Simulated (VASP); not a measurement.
**CdSe (relaxed from the rock salt structure, space group Fm-3m): computed properties**

Calculation: PBE GGA, VASP's PBE PAW potentials (set 64) (plane waves; VASP).

For CdSe, the space group is Fm-3m (225). The cell comes out as a = b = c = 5.7319 Å, α = β = γ = 90.00° and the volume per atom is 23.54 Å^3/atom. The density is 6.75 g/cm³.

Space group Fm-3m (No. 225); a = b = c = 5.7319 Å, α = β = γ = 90.00°

| atom | site | symmetry | x | y | z |
|---|---|---|---|---|---|
| Cd | 4a | m-3m | 0.0000 | 0.0000 | 0.0000 |
| Se | 4b | m-3m | 0.5000 | 0.5000 | 0.5000 |
(The calculation used a cell of 2 atoms; values per cell refer to that cell.)

The structure was generated: CdSe was put into the rock salt type (Fm-3m), which need not be its known phase. It was relaxed first. Symmetry was kept, so distortions that lower it aren't found.
